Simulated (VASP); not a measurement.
Calculation: PBEsol GGA, VASP's PBE PAW potentials (set 64) (plane waves; VASP).

VASP ran on this input.

**POSCAR**
```
Cu3Au
1
    3.7147251490     0.0000000000    -0.0000000000
    0.0000000000     3.7147251490     0.0000000000
    0.0000000000     0.0000000000     3.7147251490
Cu Au
3 1
Direct
  0.0000000000   0.5000000000   0.5000000000
  0.5000000000   0.0000000000   0.5000000000
  0.5000000000   0.5000000000   0.0000000000
  0.0000000000   0.0000000000   0.0000000000
```

### INCAR
```
SYSTEM = Cu3Au
PREC = Accurate; ENCUT = 520; LREAL = .False.
LASPH = .True.
EDIFF = 1E-6; NELM = 100; ALGO = Normal
LMAXMIX = 6
ISMEAR = 1; SIGMA = 0.1
GGA = PS
IBRION = 2; NSW = 60; ISIF = 3
EDIFFG = -0.02
LWAVE = .False.; LCHARG = .False.
```

**KPOINTS**
```
Regular mesh
0
G
 8 8 8
0 0 0
```

POTCAR, in this order: Cu Au (PBE.64 set). Program: vasp_std.

The resulting files:

### OSZICAR
```
       N       E                     dE             d eps       ncg     rms          rms(c)
DAV:   1     0.356496215241E+03    0.35650E+03   -0.20711E+04  1876   0.276E+03
DAV:   2     0.151094122413E+02   -0.34139E+03   -0.33134E+03  1824   0.446E+02
DAV:   3    -0.191247769770E+02   -0.34234E+02   -0.32328E+02  2252   0.181E+02
DAV:   4    -0.202885020024E+02   -0.11637E+01   -0.11553E+01  2614   0.370E+01
DAV:   5    -0.203001148461E+02   -0.11613E-01   -0.11596E-01  2650   0.320E+00    0.174E+01
DAV:   6    -0.184597072087E+02    0.18404E+01   -0.33065E+01  2080   0.132E+02    0.807E+00
DAV:   7    -0.170688583989E+02    0.13908E+01   -0.85096E+00  2260   0.966E+01    0.521E+00
DAV:   8    -0.170653065774E+02    0.35518E-02   -0.56732E-01  2548   0.880E+00    0.345E+00
DAV:   9    -0.170675162075E+02   -0.22096E-02   -0.36357E-01  2812   0.146E+01    0.211E+00
DAV:  10    -0.170324821569E+02    0.35034E-01   -0.16905E-01  2960   0.112E+01    0.165E-01
DAV:  11    -0.170335562773E+02   -0.10741E-02   -0.15045E-02  2558   0.135E+00    0.235E-01
DAV:  12    -0.170333821997E+02    0.17408E-03   -0.34334E-04  2808   0.253E-01    0.923E-02
DAV:  13    -0.170333380732E+02    0.44127E-04   -0.22250E-04  2732   0.170E-01    0.142E-02
DAV:  14    -0.170333385510E+02   -0.47788E-06   -0.15671E-05  1994   0.459E-02    0.107E-02
DAV:  15    -0.170333385844E+02   -0.33325E-07   -0.23808E-07  1024   0.105E-02
   1 F= -.17033339E+02 E0= -.17032518E+02  d E =-.170333E+02
       N       E                     dE             d eps       ncg     rms          rms(c)
DAV:   1    -0.170657962248E+02   -0.32458E-01   -0.53032E-01  2028   0.138E+01    0.143E+00
DAV:   2    -0.170442398447E+02    0.21556E-01   -0.26609E-01  1950   0.125E+01    0.628E-01
DAV:   3    -0.170342068675E+02    0.10033E-01   -0.61714E-02  2056   0.712E+00    0.314E-01
DAV:   4    -0.170335513042E+02    0.65556E-03   -0.25393E-03  2752   0.927E-01    0.218E-01
DAV:   5    -0.170332448174E+02    0.30649E-03   -0.13077E-03  2872   0.867E-01    0.851E-02
DAV:   6    -0.170331755788E+02    0.69239E-04   -0.24457E-04  2806   0.289E-01    0.332E-02
DAV:   7    -0.170331711359E+02    0.44429E-05   -0.69890E-05  2802   0.124E-01    0.717E-03
DAV:   8    -0.170331714794E+02   -0.34357E-06   -0.64673E-06  1822   0.294E-02
   2 F= -.17033171E+02 E0= -.17032418E+02  d E =0.167105E-03
       N       E                     dE             d eps       ncg     rms          rms(c)
DAV:   1    -0.170456830994E+02   -0.12512E-01   -0.19404E-01  2016   0.827E+00    0.885E-01
DAV:   2    -0.170380202580E+02    0.76628E-02   -0.10344E-01  1976   0.774E+00    0.403E-01
DAV:   3    -0.170338663633E+02    0.41539E-02   -0.24404E-02  2044   0.458E+00    0.183E-01
DAV:   4    -0.170336681995E+02    0.19816E-03   -0.10266E-03  2756   0.524E-01    0.135E-01
DAV:   5    -0.170335589024E+02    0.10930E-03   -0.49965E-04  2860   0.534E-01    0.501E-02
DAV:   6    -0.170335317669E+02    0.27136E-04   -0.87669E-05  2798   0.174E-01    0.222E-02
DAV:   7    -0.170335288190E+02    0.29479E-05   -0.27462E-05  2776   0.786E-02    0.394E-03
DAV:   8    -0.170335284865E+02    0.33241E-06   -0.23227E-06  1224   0.173E-02
   3 F= -.17033528E+02 E0= -.17032735E+02  d E =-.189902E-03
```

**OUTCAR**
```
------------------------ aborting loop because EDIFF is reached ----------------------------------------
  FORCE on cell =-STRESS in cart. coord.  units (eV):
  Direction    XX          YY          ZZ          XY          YZ          ZX
  --------------------------------------------------------------------------------------
  Total        0.0026748      0.0026748      0.0026748     -0.0000000      0.0000000      0.0000000
  in kB        0.0833960      0.0833960      0.0833960     -0.0000000      0.0000000      0.0000000
  external PRESSURE =       0.0833960 kB  Pullay stress =       0.0000000 kB
  volume of cell :       51.39
      direct lattice vectors                 reciprocal lattice vectors
     3.717799581  0.000000000  0.000000000     0.268976307  0.000000000  0.000000000
    -0.000000000  3.717799581  0.000000000    -0.000000000  0.268976307  0.000000000
    -0.000000000 -0.000000000  3.717799581    -0.000000000 -0.000000000  0.268976307
  FREE ENERGIE OF THE ION-ELECTRON SYSTEM (eV)
  ---------------------------------------------------
  free  energy   TOTEN  =       -17.0335284865 eV

  energy  without entropy=      -17.0311465604  energy(sigma->0) =      -17.03273451

 reached required accuracy - stopping structural energy minimisation
```
(Selected blocks of OUTCAR.)

### CONTCAR
```
Cu3Au
   1.00000000000000
     3.7177995808361435    0.0000000000000000    0.0000000000000000
    -0.0000000000000000    3.7177995808361435    0.0000000000000000
    -0.0000000000000000   -0.0000000000000000    3.7177995808361435
  Cu              Au
     3     1
Direct
     0.0000000000000000    0.5000000000000000    0.5000000000000000
     0.5000000000000000    0.0000000000000000    0.5000000000000000
     0.5000000000000000    0.5000000000000000    0.0000000000000000
     0.0000000000000000    0.0000000000000000    0.0000000000000000
```

OUTCAR:
```
 val. band max:        8.4994093120   @ k =   0.2500   0.2500   0.0000

 cond. band min:       8.5299081427   @ k =   0.3750   0.3750   0.2500


 Fermi energy:         8.4998445967

 k-point     1 :       0.0000    0.0000    0.0000
  band No.  band energies     occupation
      1      -1.4755      2.00000
      2       1.8483      2.00000
      3       1.8483      2.00000
      4       2.7079      2.00000
      5       2.7079      2.00000
      6       2.7079      2.00000
      7       3.7236      2.00000
      8       5.2304      2.00000
      9       5.2304      2.00000
     10       5.2304      2.00000
     11       6.1311      2.00000
     12       6.1311      2.00000
     13       6.7360      2.00000
     14       6.7853      2.00000
     15       6.7853      2.00000
     16       6.8819      2.00000
     17       6.8819      2.00000
     18       6.8819      2.00000
     19       7.0473      2.00000
     20       7.0473      2.00000
     21       7.0473      2.00000
     22       9.6086     -0.00000
     23       9.6086     -0.00000
     24       9.6086     -0.00000
     25      14.5416      0.00000
     26      16.1520      0.00000

 k-point     2 :       0.1250    0.0000    0.0000
  band No.  band energies     occupation
      1      -1.2840      2.00000
      2       1.9209      2.00000
      3       1.9408      2.00000
      4       2.7479      2.00000
      5       2.7556      2.00000
      6       2.7556      2.00000
      7       3.7702      2.00000
      8       5.1777      2.00000
      9       5.2684      2.00000
     10       5.2684      2.00000
     11       6.0651      2.00000
     12       6.1544      2.00000
     13       6.5781      2.00000
     14       6.5781      2.00000
     15       6.6762      2.00000
     16       6.7010      2.00000
     17       6.7444      2.00000
     18       6.8617      2.00000
     19       6.8617      2.00000
     20       6.8820      2.00000
     21       7.0469      2.00000
     22       8.6127     -0.06770
...
```

Unless said otherwise, spin-orbit coupling is left out, though it shifts the bands of the heavy elements here.

The compound is Cu3Au in the L1_2 structure. This run relaxes it. Symmetry was kept, so distortions that lower it aren't found. The start is the result of an earlier pass.
